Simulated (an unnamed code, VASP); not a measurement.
# Cross-check of SiTe2 between VASP and the unnamed code

Wanted: the spread between two codes on one cell, functional and k mesh. The cell is generated by rule, not measured, and may not be a known phase. The cell is taken from a series of runs on this material, whose earlier steps may have relaxed, scaled, displaced or heated it; both programs get it as it stands.

Calculated with the unnamed code; plane waves, with VASP 6.6.1 beside it; PBEsol.

The structure was built from a prototype and need not be the compound's stable phase.

**1. Set-up**

The structure is tetragonal, space group I4_1/acd (No. 142). The conventional cell has a = 6.835 Å, b = 6.835 Å, c = 13.671 Å, α = 90.00°, β = 90.00°, γ = 90.00°. Nearest to Si lie 4 Te at 2.79 Å. Nearest to Te lie 2 Si at 2.79 Å. Farther neighbours and most contacts between anions are not listed.

Coordinates:

```cif
data_structure
_symmetry_space_group_name_H-M 'I4_1/acd:1'
_symmetry_Int_Tables_number 142
_cell_length_a 6.8355
_cell_length_b 6.8355
_cell_length_c 13.6709
_cell_angle_alpha 90.000
_cell_angle_beta 90.000
_cell_angle_gamma 90.000
_cell_volume 638.75
loop_
_atom_site_label
_atom_site_type_symbol
_atom_site_symmetry_multiplicity
_atom_site_Wyckoff_symbol
_atom_site_fract_x
_atom_site_fract_y
_atom_site_fract_z
_atom_site_occupancy
Si1 Si 8 a 0.50000 0.50000 0.00000 1
Te1 Te 16 e 0.75000 0.70319 0.12500 1
```

**2. The unnamed code: single point, PBEsol, pair 1**

The unnamed code runs on its default PAW (the set named soft_2) files.

A single point takes one fixed geometry, so differences don't come from the geometry; what else differs is listed under the comparison.

Contents of input.yaml:

```yaml
crystal:
  lattice:
    - [0.0, 0.0, -6.83545059]
    - [6.83545059, 0.0, 0.0]
    - [3.417725295, -6.83545059, -3.417725295]
  atoms:
    - { symbol: Si, position: [0.5, 0.5, 0.0] }
    - { symbol: Si, position: [0.0, 0.0, 0.0] }
    - { symbol: Si, position: [0.25, 0.75, 0.5] }
    - { symbol: Si, position: [0.75, 0.25, 0.5] }
    - { symbol: Te, position: [0.625, 0.5781852369, 0.25] }
    - { symbol: Te, position: [0.125, 0.1718147631, 0.25] }
    - { symbol: Te, position: [0.4218147631, 0.875, 0.75] }
    - { symbol: Te, position: [0.8281852369, 0.375, 0.75] }
    - { symbol: Te, position: [0.3281852369, 0.375, 0.75] }
    - { symbol: Te, position: [0.9218147631, 0.875, 0.75] }
    - { symbol: Te, position: [0.125, 0.6718147631, 0.25] }
    - { symbol: Te, position: [0.625, 0.0781852369, 0.25] }
kpoints:
  mp_grid: { grid: [6, 6, 6] }
hamiltonian:
  xc: pbesol
scf:
  occupations: { method: methfessel_paxton, width: 0.15 }
output:
  forces: true
  stress: true
  eigenvalues: true
  write_density: true
  write_potential: true
  elf: true
  volumetric_format: npy
```

Launch:

```console
$ dft run input.yaml --threads 4 --pin off --max-ram 7168MiB --backend cpu --events-out ev --progress --plain --runs-dir out
```

Numbers of over 12 decimals in the logs are rounded to 6 here.

The log of the run:

```text
Engine: dft, aarch64-unknown-linux-gnu
Pseudopotentials: kind: paw
Pseudopotential: Si, paw, valence charge 4, recommended cutoff 420 eV (normal), Si.paw
Pseudopotential: Te, paw, valence charge 16, recommended cutoff 420 eV (normal), Te.paw
Functional definition: PBEsol
  exchange = pbesol_x
  correlation = pbesol_c
Crystal: 12 atoms, lattice volume = 319.375 Å³
Basis set: ecut = 420 eV, 6187 PW (Γ), exchange–correlation on 96×96×120 points (8 copies of the dense FFT grid, shifted against one another)
Bands: 87, of which v1, the nominal top of the filled ones, is band 72 counted from 1 (71 counted from 0)
Symmetry: 16 space group operations
Space group: I41/acd (ITA 142), of the structure as read, at distance tolerance 6.8e-5 Å
k-points: 30 of 216
Non-local potential: Si, projectors of the file, l = 0: 2, l = 1: 2, l = 2: 2
Non-local potential: Te, projectors of the file, l = 0: 2, l = 1: 2, l = 2: 2, l = 3: 2
PAW form: soft (Blöchl's): semilocal exchange-correlation on the pseudo side does not see the compensation charge
PAW frozen core: Si, regenerated for the run's functional, and the local potential with it (the file was generated under x = pbe(κ = 0.804, μ = 0.219515), c = pbe(β = 0.066725))
PAW frozen core: Te, regenerated for the run's functional, and the local potential with it (the file was generated under x = pbe(κ = 0.804, μ = 0.219515), c = pbe(β = 0.066725))
PAW one-centre angular grid: Si, 110 points (default); XC on 64 Gauss nodes
PAW one-centre angular grid: Te, 590 points (default); XC on 64 Gauss nodes
Initial density: superposition of atomic densities (neutral atoms: chi_scale 0, normalization atom), corrected by the library's trained network
Initial wavefunctions: pseudopotential atomic-orbital guess
Functional: x = pbesol(κ = 0.804, μ = 0.123457), c = pbesol(β = 0.046)
SCF iter   1: F=—  HF=-57693.984525 eV  |F-HF|=—  |Δ(HF+E_count)|=         —  Δρ=2.87e-3  dr2=4.24e-2  ethr=1.77e-3  ⟨swp⟩=9.0  Hψ=11109  notcnv=0
preconditioner: auto → LDOS  [metal: Δε(μ)=0.015 eV  Ē_g=7.787 eV  σ=0.150 eV  W_gap=0.08  n_scr=68 (ndim 8)  ℏωp=16.6 eV  f_vac=0.023  D(μ)=8.01/eV (n_scr^D=60)  β→1.0]
SCF iter   2: F=—  HF=-57693.969714 eV  |F-HF|=—  |Δ(HF+E_count)|=   1.48e-2  S|Δr|=    0.00e0  Δρ=8.40e-4  dr2=2.02e-3  ethr=2.94e-5  ⟨swp⟩=2.2  Hψ=4316  notcnv=0
SCF iter   3: F=—  HF=-57693.969686 eV  |F-HF|=—  |Δ(HF+E_count)|=   2.77e-5  S|Δr|=    0.00e0  Δρ=4.95e-4  dr2=7.75e-4  ethr=1.40e-6  ⟨swp⟩=2.0  Hψ=4616  notcnv=0
SCF iter   4: F=—  HF=-57693.969375 eV  |F-HF|=—  |Δ(HF+E_count)|=   3.11e-4  S|Δr|=    0.00e0  Δρ=9.48e-5  dr2=3.39e-5  ethr=5.38e-7  ⟨swp⟩=2.0  Hψ=4598  notcnv=0
SCF iter   5: F=—  HF=-57693.969386 eV  |F-HF|=—  |Δ(HF+E_count)|=   1.15e-5  S|Δr|=    0.00e0  Δρ=2.24e-5  dr2=1.94e-6  ethr=2.36e-8  ⟨swp⟩=3.0  Hψ=5272  notcnv=0
SCF iter   6: F=-57693.969386 eV  HF=-57693.969386 eV  |F-HF|=9.23e-9  |Δ(HF+E_count)|=   3.65e-7  S|Δr|=    0.00e0  Δρ=2.88e-6  dr2=2.78e-8  ethr=6.94e-11  ⟨swp⟩=12.9  Hψ=20938  notcnv=0
SCF 1 converged in 6 iterations: F = -57693.969386 eV  dr2 = 2.78e-8
  greatest PAW one-centre occupation: 0.998 electrons in one spin orbital (limit 2), on the Te atom at site 9 (counted from 0), in its partial waves of l = 2
SCF converged after 6 iterations
Stability not checked: this state was not tested for a lower state beside it, because cold or Methfessel-Paxton smearing, or corrected tetrahedra, fill the levels in a way that the test cannot read (fill_not_monotonic; see scf.lower_state_search)
Free energy (F): -57693.969386 eV
Harris-Foulkes:  -57693.969386 eV  (|F-HF|=9.23e-9)
Internal energy: -57693.967439 eV  (E = F + TS)
E sigma→0 (E₀):  -57693.968899 eV
Entropy (-TS):   -0.001946 eV (-0.162 meV/atom)
Fermi energy:    9.462111 eV
--- Per-component energies (eV) ---
  E_band       = -1960.077356
  E_kinetic    = 1602.923020
  E_local      = -10139.830586  (includes V_loc(G=0)·N_el)
  E_nonlocal   = -2359.800551
  E_hartree    = 6502.061286
  E_xc         = -1207.391425
  E_vxc        = -1022.224501  (∫ρ·V_xc dr)
  E_paw        = -38667.729825  (= ΣΔE_a)
  E_vpaw       = -3045.269043  (= ΣTr[D̂ρ^β])
  E_aug_tail   = -0.001283  (compensation charges beyond the density's cutoff)
  E_ewald      = -13427.322840
  E_core_change = 3.124764  (= ΣΔE_core)
  E_smearing   = -0.001946  (= −TS)
  E_closure    = -0.000000  (closes the sum)
  Σ components = -57693.969386   (vs F -57693.969386, Δ=0.00e0)
--- Forces (eV/Å), atoms counted from 1 ---
  atom   1  Si     0.00000000     0.00000000     0.00000000
  atom   2  Si     0.00000000    -0.00000000     0.00000000
  atom   3  Si     0.00000000     0.00000000     0.00000000
  atom   4  Si     0.00000000     0.00000000     0.00000000
  atom   5  Te    -0.28344790     0.00000000     0.00000000
  atom   6  Te     0.28344790     0.00000000    -0.00000000
  atom   7  Te     0.00000000     0.00000000    -0.28344790
  atom   8  Te     0.00000000    -0.00000000     0.28344790
  atom   9  Te     0.00000000     0.00000000     0.28344790
  atom  10  Te     0.00000000     0.00000000    -0.28344790
  atom  11  Te     0.28344790     0.00000000     0.00000000
  atom  12  Te    -0.28344790     0.00000000    -0.00000000
  max |Σ_I F_I| component: 1.11e-16 eV/Å
--- Stress (GPa, compression-positive) ---
        0.852849       0.000000       0.000000
        0.000000      -0.825669       0.000000
        0.000000       0.000000       0.852849
  P = ⅓ Tr σ = 0.2933 GPa (2.933 kbar)
--- Band table (eV; the first three rows and the last of 30) ---
  k-point 0: bands = [... 68 lower, 8.2847, 9.9628, 10.0472, 10.0472, 10.1083, 10.7629, 10.8646, 10.8850, ... 11 higher]
  k-point 1: bands = [... 68 lower, 8.3584, 9.6473, 9.8494, 9.9244, 9.9244, 10.7874, 11.0425, 11.0425, ... 11 higher]
  k-point 2: bands = [... 68 lower, 9.3143, 9.3143, 9.5174, 9.7134, 9.7134, 9.9129, 10.8223, 11.0760, ... 11 higher]
  k-point 29: bands = [... 68 lower, 7.8461, 7.8461, 8.9501, 8.9501, 9.7882, 9.7882, 10.2449, 10.2449, ... 11 higher]
```

Run time: 14 s. Hardware: 4 threads of Arm Neoverse V2, shared host.

The run ends at a pressure of 0.29 GPa, with forces up to 0.28 eV/Å.

**3. VASP: single point, PBEsol, pair 1**

The same cell, functional, mesh and smearing now go to VASP, with its own data sets.

Lines of VASP's logs that name or quote its potential files are left out.

Contents of INCAR:

```
SYSTEM = SiTe2
PREC = Accurate
ENCUT = 500
EDIFF = 1E-06
NELM = 120
ISMEAR = 1
SIGMA = 0.15
LREAL = .FALSE.
ALGO = Normal
GGA = PS
NBANDS = 44
LORBIT = 11
LWAVE = .FALSE.
LCHARG = .FALSE.
ISIF = 2
LASPH = .TRUE.
GGA_COMPAT = .FALSE.
KPAR = 2
```

Contents of POSCAR:

```
SiTe2
1.0
    0.0000000000      0.0000000000     -6.8354505900
    6.8354505900      0.0000000000      0.0000000000
    3.4177252950     -6.8354505900     -3.4177252950
Si Te
4 8
Direct
    0.5000000000      0.5000000000      1.0000000000
    1.0000000000      1.0000000000      1.0000000000
    0.2500000000      0.7500000000      0.5000000000
    0.7500000000      0.2500000000      0.5000000000
    0.6250000000      0.5781852369      0.2500000000
    0.1250000000      0.1718147631      0.2500000000
    0.4218147631      0.8750000000      0.7500000000
    0.8281852369      0.3750000000      0.7500000000
    0.3281852369      0.3750000000      0.7500000000
    0.9218147631      0.8750000000      0.7500000000
    0.1250000000      0.6718147631      0.2500000000
    0.6250000000      0.0781852369      0.2500000000
```

Contents of KPOINTS:

```
Automatic mesh
0
Gamma
6 6 6
0 0 0
```

PAW data sets: Si and Te (PBE family, release 64).

Launch:

```console
$ mpirun -np 2 vasp_std
```

The log of the run:

```text
[banner, memory and clock lines left out]
running    2 mpi-ranks, on    1 nodes
 distrk:  each k-point on    1 cores,    2 groups
 distr:  one band on    1 cores,    1 groups

 POSCAR found type information on POSCAR SiTe
 POSCAR found :  2 types and      12 ions
|                                                                             |
|               ----> ADVICE to this user running VASP <----                  |
|                                                                             |
|     You enforced a specific xc type in the INCAR file but a different       |
|     [... a line on the potential file left out ...]
|     I HOPE YOU KNOW WHAT YOU ARE DOING!                                     |
|                                                                             |

 LDA part: xc-table for (Slater+PW92), standard interpolation
 POSCAR, INCAR and KPOINTS ok, starting setup
 FFT: planning ... GRIDC
 FFT: planning ... GRID_SOFT
 FFT: planning ... GRID
 WAVECAR not read
 entering main loop
       N       E                     dE             d eps       ncg     rms          rms(c)
DAV:   1     0.261003433854E+03    0.26100E+03   -0.23208E+04  2640   0.115E+03
DAV:   2    -0.227058808577E+02   -0.28371E+03   -0.26905E+03  3228   0.175E+02
DAV:   3    -0.464822822622E+02   -0.23776E+02   -0.22897E+02  3164   0.499E+01
DAV:   4    -0.472574884582E+02   -0.77521E+00   -0.76554E+00  3448   0.981E+00
DAV:   5    -0.472812192315E+02   -0.23731E-01   -0.23702E-01  3432   0.184E+00    0.208E+01
DAV:   6    -0.471511222577E+02    0.13010E+00   -0.11516E-01  3248   0.112E+00    0.124E+01
DAV:   7    -0.471026117022E+02    0.48511E-01   -0.10827E-01  3096   0.107E+00    0.932E-01
DAV:   8    -0.471007116208E+02    0.19001E-02   -0.97970E-03  3000   0.384E-01    0.528E-01
DAV:   9    -0.471008262331E+02   -0.11461E-03   -0.17495E-03  3376   0.126E-01    0.330E-01
DAV:  10    -0.471007549706E+02    0.71262E-04   -0.12470E-04  3088   0.393E-02    0.363E-02
DAV:  11    -0.471007572149E+02   -0.22443E-05   -0.94665E-06  3156   0.124E-02    0.375E-02
DAV:  12    -0.471007572342E+02   -0.19310E-07   -0.88646E-07  1832   0.368E-03
   1 F= -.47100757E+02 E0= -.47100117E+02  d E =-.192052E-02
```

From OUTCAR (step 3):

```text
ion  position               nearest neighbor table
   1  0.500  0.500  0.000-   6 2.79   8 2.79   7 2.79   5 2.79   9 3.16  10 3.16  11 3.16  12 3.16

  LATTYP: Found a body centered tetragonal cell.
 ALAT       =     6.8354505900
 C/A-ratio  =     2.0000000000

 Subroutine GETGRP returns: Found 16 space group operations
 (whereof  4 operations were pure point group operations)

The static configuration has the point symmetry S_4 .
 The point group associated with its full space group is D_4h.

 Found     30 irreducible k-points:

   k-points           NKPTS =     30   k-points in BZ     NKDIM =     30   number of bands    NBANDS=     44

   dimension x,y,z NGX =    50 NGY =   50 NGZ =   64
   dimension x,y,z NGXF=   100 NGYF=  100 NGZF=  128

   ENCUT  =  500.0 eV  36.75 Ry    6.06 a.u.  12.46 12.46 15.26*2*pi/ulx,y,z

   NELECT =      64.0000    total number of electrons

 k-points in reciprocal lattice and weights: Automatic mesh
   0.00000000  0.00000000  0.00000000       0.005
   0.16666667  0.00000000  0.00000000       0.037
   0.33333333  0.00000000  0.00000000       0.037
   0.50000000  0.00000000  0.00000000       0.019
   0.16666667  0.16666667  0.00000000       0.037
   0.33333333  0.16666667  0.00000000       0.074
   0.50000000  0.16666667 -0.00000000       0.074
  -0.33333333  0.16666667  0.00000000       0.074
  -0.16666667  0.16666667  0.00000000       0.019
[...]
-0.16666667 -0.16666667  0.33333333       0.019
   0.00000000  0.00000000  0.50000000       0.005

 average (electrostatic) potential at core
       1 -82.9131       2 -82.9131       3 -82.9131       4 -82.9131       5 -87.6262
       6 -87.6262       7 -87.6262       8 -87.6262       9 -87.6262      10 -87.6262
      11 -87.6262      12 -87.6262

 E-fermi :   6.9768

 k-point     1 :       0.0000    0.0000    0.0000
  band No.  band energies     occupation
    ...
     25       4.3905      2.00000
     26       5.3591      2.00000
     27       5.3591      2.00000
     28       5.7697      2.00000
     29       5.7974      2.00000
     30       7.4804     -0.00002
     31       7.5631     -0.00000
     32       7.5631     -0.00000
     33       7.6217     -0.00000
     34       8.2787     -0.00000
    ...

 k-point     2 :       0.1667    0.0000    0.0000
  band No.  band energies     occupation
    ...
     26       5.4617      2.00000
     27       5.6135      2.00000
     28       5.9389      2.00000
     29       6.0635      2.00000
     30       6.6240      2.00438
     31       7.0408      0.34544
     32       7.4308     -0.00016
     33       7.5137     -0.00001
     34       8.0147     -0.00000
     35       8.0516     -0.00000
    ...

 k-point     3 :       0.3333    0.0000    0.0000
  band No.  band energies     occupation
    ...
     28       5.8935      2.00000
     29       6.0455      2.00000
     30       6.2635      2.00000
     31       6.5294      2.00021
     32       6.8048      2.06881
     33       7.2607     -0.02225
     34       7.6680     -0.00000
     35       7.8274     -0.00000
     36       8.0797     -0.00000
     37       8.4132     -0.00000
    ...

  Total        1.8381229     -1.4602110      1.8381229     -0.0000000      0.0000000      0.0000000
  in kB        9.2211204     -7.3252889      9.2211204     -0.0000000      0.0000000      0.0000000
  external PRESSURE =       3.7056506 kB  Pullay stress =       0.0000000 kB

  energy-cutoff  :      500.00
  volume of cell :      319.38
      direct lattice vectors                 reciprocal lattice vectors
     0.000000000  0.000000000 -6.835450590     0.000000000  0.073148067 -0.146296135
     6.835450590  0.000000000  0.000000000     0.146296135  0.073148067  0.000000000
     3.417725295 -6.835450590 -3.417725295     0.000000000 -0.146296135  0.000000000

 POSITION                                       TOTAL-FORCE (eV/Angst)
 -----------------------------------------------------------------------------------
      3.41773      0.00000     -3.41773         0.000000     -0.000000      0.000000
      0.00000      0.00000      0.00000         0.000000     -0.000000      0.000000
      6.83545     -3.41773     -3.41773        -0.000000     -0.000000      0.000000
      3.41773     -3.41773     -6.83545        -0.000000     -0.000000      0.000000
      4.80659     -1.70886     -5.12659        -0.276768      0.000000      0.000000
      2.02886     -1.70886     -1.70886         0.276768      0.000000      0.000000
      8.54431     -5.12659     -5.44659         0.000000      0.000000     -0.276768
      5.12659     -5.12659     -8.22431         0.000000      0.000000      0.276768
      5.12659     -5.12659     -4.80659         0.000000     -0.000000      0.276768
      8.54431     -5.12659     -8.86431         0.000000     -0.000000     -0.276768
      5.44659     -1.70886     -1.70886         0.276768      0.000000      0.000000
      1.38886     -1.70886     -5.12659        -0.276768     -0.000000      0.000000
 -----------------------------------------------------------------------------------
    total drift:                                0.000000     -0.000000     -0.000000

  FREE ENERGIE OF THE ION-ELECTRON SYSTEM (eV)
  ---------------------------------------------------
  free  energy   TOTEN  =       -47.1007572342 eV

  energy  without entropy=      -47.0988367138  energy(sigma->0) =      -47.10011706

 total charge
# of ion       s       p       d       tot
------------------------------------------
    1        0.915   0.596   0.000   1.510
    2        0.915   0.596   0.000   1.510
    3        0.915   0.596   0.000   1.510
    4        0.915   0.596   0.000   1.510
    5        1.424   1.832   0.052   3.308
    6        1.424   1.832   0.052   3.308
    7        1.424   1.832   0.052   3.308
    8        1.424   1.832   0.052   3.308
    9        1.424   1.832   0.052   3.308
   10        1.424   1.832   0.052   3.308
   11        1.424   1.832   0.052   3.308
   12        1.424   1.832   0.052   3.308
--------------------------------------------------
tot         15.050  17.039   0.418  32.506

[... 3 further parts left out ...]
```

The run ends at a pressure of 0.37 GPa, with forces up to 0.28 eV/Å.

**4. Side by side**

Known differences besides the potentials themselves: the data sets hold 144 valence electrons in the unnamed code (on its default PAW (the set named soft_2) files) and 64 in VASP; the cutoff is 420 eV in the unnamed code and 500 eV in VASP; the unnamed code makes its cores anew for this functional, VASP keeps those of its PBE data sets. Total energies have different zeros and are not compared.

Both answers:

```csv
quantity,unnamed code,VASP,difference
pressure (GPa),0.29,0.37,-0.08
```

Forces on 7 of the 12 atoms, those with the largest forces and the largest differences (eV/Å; atoms numbered as in POSCAR):

```csv
atom,"unnamed code x, y, z","VASP x, y, z"
Te5,"-0.283, 0.000, 0.000","-0.277, 0.000, 0.000"
Te7,"0.000, 0.000, -0.283","0.000, 0.000, -0.277"
Te8,"0.000, 0.000, 0.283","0.000, 0.000, 0.277"
Te9,"0.000, 0.000, 0.283","0.000, 0.000, 0.277"
Te10,"0.000, 0.000, -0.283","0.000, 0.000, -0.277"
Te11,"0.283, 0.000, 0.000","0.277, 0.000, 0.000"
Te12,"-0.283, 0.000, 0.000","-0.277, 0.000, 0.000"
```

The forces differ by 3.1 meV/Å r.m.s., which is 2.4 % of the r.m.s. force of 0.130 eV/Å (both taken over all components).

(Continued in part 2 of 2.)

[Lines on the potential files, build, host, timing and source positions are cut from VASP's logs without a mark.]

[Logs are printed without paths, hosts, clocks, repeated set-up lines and the standing remarks that a program may print on its own settings, such as how far it seeks lower states.]

[Hosts, paths, dates, database ids (printed as entryN), source tags and the programs' standing remarks are cut or masked in the printed files.]

[VASP runs that did not converge can be left out without a line of their own.]
